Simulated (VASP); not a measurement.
Calculation: modified Becke-Johnson potential (mBJ), VASP's PBE PAW potentials (set 64) (plane waves; VASP 6.6.1).

VASP input:

KPOINTS:
```
Automatic mesh
0
Gamma
7 7 5
0 0 0
```

### KPOINTS_OPT
```
k-points along high-symmetry lines
15
Line-mode
Reciprocal
  0.000000   0.000000   0.000000 ! GAMMA
  0.500000   0.500000   0.000000 ! S

  0.000000   0.000000   0.000000 ! GAMMA
  0.000000   0.000000   0.500000 ! Z

  0.000000   0.000000   0.000000 ! GAMMA
  0.500000   0.000000   0.000000 ! X

  0.000000   0.000000   0.000000 ! GAMMA
  0.000000   0.500000   0.000000 ! Y

  0.000000   0.000000   0.000000 ! GAMMA
  0.500000   0.000000   0.500000 ! U

  0.000000   0.000000   0.000000 ! GAMMA
  0.000000   0.500000   0.500000 ! T

  0.500000   0.500000   0.000000 ! S
  0.500000   0.500000   0.500000 ! R

  0.000000   0.000000   0.500000 ! Z
  0.500000   0.500000   0.500000 ! R
```

**POSCAR**
```
GaN
1
    3.2117356831     0.0000000000     0.0000000000
    0.0000000000     3.1799363199     0.0000000000
    0.0000000000     0.0000000000     4.4693136644
Ga N
2 2
Direct
  0.0000000000   0.0000000000   0.0007873350
  0.5000000000   0.5000000000   0.5007873350
  0.5000000000   0.0000000000   0.2492126650
  0.0000000000   0.5000000000   0.7492126650
```

INCAR:
```
SYSTEM = GaN
PREC = Accurate
ENCUT = 520
EDIFF = 1E-6
NELM = 200
ALGO = Normal
LREAL = .FALSE.
LASPH = .TRUE.
ISMEAR = 0
SIGMA = 0.05
METAGGA = MBJ
LMIXTAU = .TRUE.
LMAXMIX = 4
LWAVE = .FALSE.
LCHARG = .FALSE.
LORBIT = 11
ISIF = 0
```

POTCAR, in this order: Ga_d N (PBE.64 set). Program: vasp_std. Read from the step before: WAVECAR.

Output of the run:

**OUTCAR**
```
 ion  position               nearest neighbor table
   1  0.000  0.000  0.001-   4 1.95   4 1.95   3 1.95   3 1.95
   2  0.500  0.500  0.501-   3 1.95   3 1.95   4 1.95   4 1.95
   3  0.500  0.000  0.249-   2 1.95   2 1.95   1 1.95   1 1.95
   4  0.000  0.500  0.749-   1 1.95   1 1.95   2 1.95   2 1.95
  LATTYP: Found a simple orthorhombic cell.
 ALAT       =     3.1799363199
 B/A-ratio  =     1.0100000000
 C/A-ratio  =     1.4054726934
 Subroutine PRICEL returns following result:
  LATTYP: Found a body centered orthorhombic cell.
 ALAT       =     3.1799363199
 B/A-ratio  =     1.0100000000
 C/A-ratio  =     1.4054726934
 Subroutine GETGRP returns: Found  4 space group operations
The static configuration has the point symmetry C_2v.
The dynamic configuration has the point symmetry C_2v.
 Subroutine INISYM returns: Found  4 space group operations
 Subroutine IBZKPT returns following result:
 Found     48 irreducible k-points:

 Following reciprocal coordinates:
            Coordinates               Weight
  0.000000  0.000000  0.000000      1.000000
  0.142857  0.000000  0.000000      2.000000
  0.285714  0.000000  0.000000      2.000000
  0.428571  0.000000  0.000000      2.000000
  0.000000  0.142857  0.000000      2.000000
  0.142857  0.142857  0.000000      4.000000
  0.285714  0.142857  0.000000      4.000000
  0.428571  0.142857  0.000000      4.000000
  0.000000  0.285714  0.000000      2.000000
  0.142857  0.285714  0.000000      4.000000
  0.285714  0.285714  0.000000      4.000000
  0.428571  0.285714  0.000000      4.000000
  0.000000  0.428571  0.000000      2.000000
  0.142857  0.428571  0.000000      4.000000
  0.285714  0.428571  0.000000      4.000000
  0.428571  0.428571  0.000000      4.000000
  0.000000  0.000000  0.200000      2.000000
...
```

OSZICAR:
```
       N       E                     dE             d eps       ncg     rms          rms(c)
DAV:   1     0.209463352607E+03    0.20946E+03   -0.58142E+00  2854   0.400E+01    0.180E+00
DAV:   2     0.208901109382E+03   -0.56224E+00   -0.47927E+00  2872   0.321E+01    0.405E+00
DAV:   3     0.208380538381E+03   -0.52057E+00   -0.44697E-01  2386   0.623E+00    0.448E+00
DAV:   4     0.209217910046E+03    0.83737E+00   -0.22767E-01  2632   0.565E+00    0.325E+00
DAV:   5     0.211159667432E+03    0.19418E+01   -0.34285E-01  2716   0.416E+00    0.108E+00
DAV:   6     0.211835740936E+03    0.67607E+00   -0.26828E-02  3268   0.227E+00    0.748E-01
DAV:   7     0.212221968257E+03    0.38623E+00   -0.56926E-02  2166   0.171E+00    0.518E-01
DAV:   8     0.212490268812E+03    0.26830E+00   -0.62314E-03  2592   0.719E-01    0.362E-01
DAV:   9     0.212977304342E+03    0.48704E+00   -0.23081E-02  2124   0.131E+00    0.150E-01
DAV:  10     0.212944970234E+03   -0.32334E-01   -0.34961E-03  2702   0.624E-01    0.699E-02
DAV:  11     0.212998309577E+03    0.53339E-01   -0.29829E-04  2502   0.157E-01    0.650E-02
DAV:  12     0.213032290176E+03    0.33981E-01   -0.26133E-04  2380   0.157E-01    0.261E-02
DAV:  13     0.213059025586E+03    0.26735E-01   -0.17156E-04  2300   0.106E-01    0.142E-02
DAV:  14     0.213059169787E+03    0.14420E-03   -0.64796E-06  2708   0.275E-02    0.118E-02
DAV:  15     0.213056479617E+03   -0.26902E-02   -0.10455E-05  2374   0.333E-02    0.161E-02
DAV:  16     0.213058520622E+03    0.20410E-02   -0.35533E-06  2152   0.136E-02    0.214E-02
DAV:  17     0.213056190165E+03   -0.23305E-02   -0.17607E-05  2136   0.325E-02    0.280E-02
DAV:  18     0.213059396935E+03    0.32068E-02   -0.22317E-06  1758   0.150E-02    0.326E-02
DAV:  19     0.213059514371E+03    0.11744E-03   -0.13973E-07  1074   0.412E-03    0.339E-02
DAV:  20     0.213059357880E+03   -0.15649E-03   -0.31834E-08  1074   0.202E-03    0.328E-02
DAV:  21     0.213058817168E+03   -0.54071E-03   -0.30577E-08  1074   0.197E-03    0.304E-02
DAV:  22     0.213058672902E+03   -0.14427E-03   -0.79824E-07  1386   0.876E-03    0.201E-02
DAV:  23     0.213055852006E+03   -0.28209E-02   -0.10041E-06  1380   0.842E-03    0.812E-03
DAV:  24     0.213054818828E+03   -0.10332E-02   -0.54435E-07  1074   0.686E-03    0.351E-03
DAV:  25     0.213054802005E+03   -0.16824E-04   -0.37990E-07  1074   0.522E-03    0.146E-03
DAV:  26     0.213054927716E+03    0.12571E-03   -0.21395E-07  1074   0.397E-03    0.274E-04
DAV:  27     0.213055098588E+03    0.17087E-03   -0.85788E-08  1074   0.271E-03    0.323E-04
DAV:  28     0.213055268603E+03    0.17002E-03   -0.35651E-08  1074   0.169E-03    0.198E-04
DAV:  29     0.213055367296E+03    0.98693E-04   -0.15462E-08  1074   0.104E-03    0.102E-04
DAV:  30     0.213055419451E+03    0.52155E-04   -0.77130E-09  1074   0.740E-04    0.342E-05
DAV:  31     0.213055411100E+03   -0.83511E-05   -0.39491E-09  1074   0.604E-04    0.264E-05
DAV:  32     0.213055435448E+03    0.24349E-04   -0.20270E-09  1092   0.425E-04    0.445E-05
DAV:  33     0.213055407268E+03   -0.28181E-04   -0.11753E-09  1074   0.268E-04    0.893E-06
DAV:  34     0.213055410487E+03    0.32189E-05   -0.66256E-10  1074   0.199E-04    0.168E-05
DAV:  35     0.213055409635E+03   -0.85160E-06   -0.40357E-10  1074   0.126E-04
   1 F= 0.21305541E+03 E0= 0.21305541E+03  d E =-.820619E-18
       N       E                     dE             ncg
       N       E                     dE             ncg
       N       E                     dE             ncg
```

**OUTCAR**
```
------------------------ aborting loop because EDIFF is reached ----------------------------------------
  volume of cell :       45.65
      direct lattice vectors                 reciprocal lattice vectors
     3.211735683  0.000000000  0.000000000     0.311358125  0.000000000  0.000000000
     0.000000000  3.179936320  0.000000000     0.000000000  0.314471706  0.000000000
     0.000000000  0.000000000  4.469313664     0.000000000  0.000000000  0.223748001
  FREE ENERGIE OF THE ION-ELECTRON SYSTEM (eV)
  ---------------------------------------------------
  free  energy   TOTEN  =       213.0554096350 eV

  energy  without entropy=      213.0554096350  energy(sigma->0) =      213.05540963

     CMBJ =    1.0000

     CMBJA=   -0.0120

     CMBJB=    1.0230

     CMBJE=    0.5000

    CMBJ =    1.3345

 total charge

# of ion       s       p       d       tot
------------------------------------------
    1        0.637   0.691  10.191  11.519
    2        0.637   0.691  10.191  11.519
    3        1.297   2.574   0.000   3.872
    4        1.297   2.574   0.000   3.872
--------------------------------------------------
tot          3.867   6.531  20.383  30.781
```
(Selected blocks of OUTCAR.)

OUTCAR:
```
 val. band max:        5.7783295579   @ k =   0.0000   0.0000   0.0000

 cond. band min:       8.6259385395   @ k =   0.0000   0.0000   0.0000


 Fermi energy:         6.0637622312

 k-point     1 :       0.0000    0.0000    0.0000
  band No.  band energies     occupation
      1     -10.5780      2.00000
      2      -9.5062      2.00000
      3      -7.5048      2.00000
      4      -7.5047      2.00000
      5      -7.4969      2.00000
      6      -7.2902      2.00000
      7      -7.2137      2.00000
      8      -7.2049      2.00000
      9      -7.0761      2.00000
     10      -7.0752      2.00000
     11      -7.0009      2.00000
     12      -5.8431      2.00000
     13       0.2325      2.00000
     14       3.0930      2.00000
     15       3.2236      2.00000
     16       5.7014      2.00000
     17       5.7602      2.00000
     18       5.7783      2.00000
     19       8.6259      0.00000
     20      10.3160      0.00000
     21      13.7547      0.00000
     22      17.3650      0.00000

 k-point     2 :       0.1429    0.0000    0.0000
  band No.  band energies     occupation
      1     -10.4525      2.00000
      2      -9.5103      2.00000
      3      -7.4898      2.00000
      4      -7.4742      2.00000
      5      -7.4462      2.00000
      6      -7.2924      2.00000
      7      -7.2279      2.00000
      8      -7.2090      2.00000
      9      -7.0815      2.00000
     10      -7.0729      2.00000
     11      -7.0149      2.00000
     12      -5.7733      2.00000
     13       0.3392      2.00000
     14       2.4465      2.00000
     15       3.3938      2.00000
     16       4.6246      2.00000
     17       5.4616      2.00000
     18       5.6980      2.00000
     19       9.5787      0.00000
     20      11.0299      0.00000
     21      14.2846      0.00000
     22      16.7915      0.00000

 k-point     3 :       0.2857    0.0000    0.0000
  band No.  band energies     occupation
      1     -10.1453      2.00000
...
```

mBJ is a potential without an energy functional, so only the levels count.

The compound is GaN in the zinc blende structure, a metastable form; wurtzite is the usual one. This cell is a film held at an in-plane strain of +1 % and +0 %.
